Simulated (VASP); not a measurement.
Computed with modified Becke-Johnson potential (mBJ), VASP's PBE PAW potentials (set 64) (plane waves; VASP).

The input files of a VASP run:

**INCAR**
```
SYSTEM  =  Ga7InAs8
PREC  =  Accurate; ENCUT  =  400; LREAL  =  Auto
LASPH  =  .True.
EDIFF  =  1E-6; NELM  =  200; ALGO  =  Normal
LMAXMIX  =  4; LMIXTAU  =  .True.
ISMEAR  =  0; SIGMA  =  0.05
METAGGA  =  MBJ
ISIF  =  0
LWAVE  =  .False.; LCHARG  =  .False.
```

File POSCAR:
```
Ga7InAs8
8.2082780
  0.0000000000   0.7071067913   0.7071067913
  0.7071067913   0.0000000000   0.7071067913
  0.7071067913   0.7071067913   0.0000000000
Ga As In
7 8 1
direct
  0.9999630885   0.0000369115   0.9999630885
  0.9999630885   0.0000369115   0.5000369115
  0.0000000000   0.5000000000   1.0000000000
  0.9999630885   0.4999630885   0.5000369115
  0.5000369115   0.0000369115   0.9999630885
  0.5000369115   0.4999630885   0.9999630885
  0.5000369115   0.4999630885   0.5000369115
  0.1249987229   0.1250038312   0.1249987229
  0.1106983173   0.1297672275   0.6297672275
  0.1249987229   0.6249987229   0.1249987229
  0.1249987229   0.6249987229   0.6250038312
  0.6297672275   0.1297672275   0.1106983173
  0.6297672275   0.1297672275   0.6297672275
  0.6250038312   0.6249987229   0.1249987229
  0.6297672275   0.6106983173   0.6297672275
  0.5000000000   0.0000000000   0.5000000000
```

File KPOINTS:
```
Automatic mesh
0
Gamma
4 4 4
0 0 0
```

POTCAR, in this order: Ga_d As In_d (PBE.64 set). Program: vasp_std. Read from the step before: WAVECAR.

The run wrote:

### OSZICAR
```
       N       E                     dE             d eps       ncg     rms          rms(c)
DAV:   1     0.193445840372E+04    0.19345E+04   -0.16033E+01  1790   0.275E+01    0.337E+00
DAV:   2     0.193403066027E+04   -0.42774E+00   -0.10845E+01  1376   0.138E+01    0.793E+00
DAV:   3     0.193331697242E+04   -0.71369E+00   -0.53470E-01  1832   0.385E+00    0.911E+00
DAV:   4     0.193662558292E+04    0.33086E+01   -0.33999E-01  1524   0.299E+00    0.606E+00
DAV:   5     0.193916252368E+04    0.25369E+01   -0.35018E-01  1448   0.190E+00    0.343E+00
DAV:   6     0.193978057602E+04    0.61805E+00   -0.69490E-02  1540   0.774E-01    0.281E+00
DAV:   7     0.194019900723E+04    0.41843E+00   -0.13192E-02  1550   0.545E-01    0.221E+00
DAV:   8     0.194058268204E+04    0.38367E+00   -0.21958E-02  1462   0.478E-01    0.138E+00
DAV:   9     0.194089929491E+04    0.31661E+00   -0.73753E-03  1686   0.343E-01    0.749E-01
DAV:  10     0.194114761206E+04    0.24832E+00   -0.87831E-03  1444   0.297E-01    0.340E-01
DAV:  11     0.194141985146E+04    0.27224E+00   -0.70819E-03  1622   0.334E-01    0.119E-01
DAV:  12     0.194149083960E+04    0.70988E-01   -0.35976E-03  1464   0.233E-01    0.136E-01
DAV:  13     0.194146379841E+04   -0.27041E-01   -0.41411E-04  1494   0.841E-02    0.111E-01
DAV:  14     0.194145489611E+04   -0.89023E-02   -0.32092E-05  1746   0.271E-02    0.101E-01
DAV:  15     0.194146008602E+04    0.51899E-02   -0.50262E-06  1440   0.119E-02    0.113E-01
DAV:  16     0.194144675959E+04   -0.13326E-01   -0.87250E-06  1116   0.180E-02    0.933E-02
DAV:  17     0.194140496650E+04   -0.41793E-01   -0.59646E-05  1460   0.517E-02    0.322E-02
DAV:  18     0.194139690178E+04   -0.80647E-02   -0.25601E-05  1572   0.243E-02    0.296E-02
DAV:  19     0.194139766838E+04    0.76660E-03   -0.30484E-06  1128   0.731E-03    0.250E-02
DAV:  20     0.194139547016E+04   -0.21982E-02   -0.10464E-06   844   0.500E-03    0.173E-02
DAV:  21     0.194139330604E+04   -0.21641E-02   -0.10979E-06   878   0.488E-03    0.594E-03
DAV:  22     0.194139465551E+04    0.13495E-02   -0.14300E-06   920   0.533E-03    0.400E-03
DAV:  23     0.194139417440E+04   -0.48111E-03   -0.40880E-07   814   0.314E-03    0.259E-03
DAV:  24     0.194139441954E+04    0.24514E-03   -0.15185E-07   802   0.298E-03    0.165E-03
DAV:  25     0.194139410808E+04   -0.31146E-03   -0.96133E-08   814   0.176E-03    0.105E-03
DAV:  26     0.194139504471E+04    0.93663E-03   -0.54166E-08   796   0.110E-03    0.908E-04
DAV:  27     0.194139474621E+04   -0.29850E-03   -0.18711E-08   796   0.107E-03    0.943E-04
DAV:  28     0.194139484298E+04    0.96772E-04   -0.16494E-08   796   0.725E-04    0.225E-04
DAV:  29     0.194139489716E+04    0.54183E-04   -0.55957E-09   796   0.387E-04    0.138E-04
DAV:  30     0.194139494169E+04    0.44532E-04   -0.28241E-09   796   0.218E-04    0.150E-04
DAV:  31     0.194139494428E+04    0.25891E-05   -0.17462E-09   796   0.188E-04    0.165E-04
DAV:  32     0.194139493264E+04   -0.11645E-04   -0.13557E-09   796   0.163E-04    0.178E-04
DAV:  33     0.194139490841E+04   -0.24232E-04   -0.11381E-09   796   0.186E-04    0.102E-04
DAV:  34     0.194139493334E+04    0.24936E-04   -0.69644E-10   796   0.112E-04    0.118E-04
DAV:  35     0.194139493433E+04    0.98327E-06   -0.46887E-10   796   0.782E-05
   1 F= 0.19413949E+04 E0= 0.19413949E+04  d E =-.137418E-11
```

### OUTCAR
```
------------------------ aborting loop because EDIFF is reached ----------------------------------------
  volume of cell :      391.06
      direct lattice vectors                 reciprocal lattice vectors
     0.000000000  5.804129119  5.804129119    -0.086145568  0.086145568  0.086145568
     5.804129119  0.000000000  5.804129119     0.086145568 -0.086145568  0.086145568
     5.804129119  5.804129119  0.000000000     0.086145568  0.086145568 -0.086145568
 POSITION                                       TOTAL-FORCE (eV/Angst)
 -----------------------------------------------------------------------------------
      5.80413     11.60783      5.80413         0.000000     -0.477025      0.000000
      2.90249      8.70619      5.80413         0.477025      0.000000      0.000000
      2.90206      0.00000      2.90206         0.000000      0.000000      0.000000
      5.80413      8.70619      8.70577         0.000000      0.000000     -0.477025
      5.80413      8.70619      2.90249         0.000000      0.000000      0.477025
      8.70577      8.70619      5.80413        -0.477025      0.000000      0.000000
      5.80413      5.80456      5.80413         0.000000      0.477025      0.000000
      1.45105      1.45102      1.45105         0.009492     -0.009492      0.009492
      4.40844      4.29776      1.39569        -0.040012      0.040012      0.040012
      4.35308      1.45102      4.35308        -0.009492     -0.009492     -0.009492
      7.25518      4.35311      4.35308         0.009492      0.009492     -0.009492
      1.39569      4.29776      4.40844         0.040012      0.040012     -0.040012
      4.40844      7.31050      4.40844        -0.040012     -0.040012     -0.040012
      4.35308      4.35311      7.25518        -0.009492      0.009492      0.009492
      7.19982      7.31050      7.19982         0.040012     -0.040012      0.040012
      2.90206      5.80413      2.90206         0.000000      0.000000     -0.000000
 -----------------------------------------------------------------------------------
    total drift:                                0.001800      0.001800      0.001797
  FREE ENERGIE OF THE ION-ELECTRON SYSTEM (eV)
  ---------------------------------------------------
  free  energy   TOTEN  =      1941.3949343254 eV

  energy  without entropy=     1941.3949343254  energy(sigma->0) =     1941.39493433

     CMBJ =    1.0000

     CMBJA=   -0.0120

     CMBJB=    1.0230

     CMBJE=    0.5000

    CMBJ =    1.2293
```
(Selected blocks of OUTCAR.)

OUTCAR:
```
 val. band max:        3.5682280376   @ k =   0.0000   0.0000   0.0000

 cond. band min:       4.5196461735   @ k =   0.0000   0.0000   0.0000


 Fermi energy:         3.7952272727

 k-point     1 :       0.0000    0.0000    0.0000
  band No.  band energies     occupation
      1     -11.4842      2.00000
      2     -11.4842      2.00000
      3     -11.4841      2.00000
      4     -11.4568      2.00000
      5     -11.4568      2.00000
      6     -11.4568      2.00000
      7     -11.4552      2.00000
      8     -11.4074      2.00000
      9     -11.4074      2.00000
     10     -11.4072      2.00000
     11     -11.3912      2.00000
     12     -11.3911      2.00000
     13     -11.3911      2.00000
     14     -11.3897      2.00000
     15     -11.3897      2.00000
     16     -11.3888      2.00000
     17     -11.3888      2.00000
     18     -11.3886      2.00000
     19     -11.3683      2.00000
     20     -11.3681      2.00000
     21     -11.3681      2.00000
     22     -11.3424      2.00000
     23     -11.3424      2.00000
     24     -11.3184      2.00000
     25     -11.3170      2.00000
     26     -11.3170      2.00000
     27     -11.3091      2.00000
     28     -11.3090      2.00000
     29     -11.3090      2.00000
     30     -11.3025      2.00000
     31     -11.3025      2.00000
     32     -11.3025      2.00000
     33     -11.3008      2.00000
     34     -11.2967      2.00000
     35     -11.2967      2.00000
     36     -11.0455      2.00000
     37     -11.0454      2.00000
     38     -11.0450      2.00000
     39     -10.8925      2.00000
     40     -10.8925      2.00000
     41      -8.4405      2.00000
     42      -6.9184      2.00000
     43      -6.9184      2.00000
     44      -6.9184      2.00000
     45      -6.9000      2.00000
     46      -6.2736      2.00000
     47      -6.2734      2.00000
     48      -6.2734      2.00000
     49      -2.6340      2.00000
     50      -2.6340      2.00000
     51      -2.5002      2.00000
...
```

mBJ is a potential without an energy functional, so only the levels count. Unless said otherwise, spin-orbit coupling is left out, though it shifts the bands of the heavy elements here.

The cell's shape comes from a PBE relaxation.
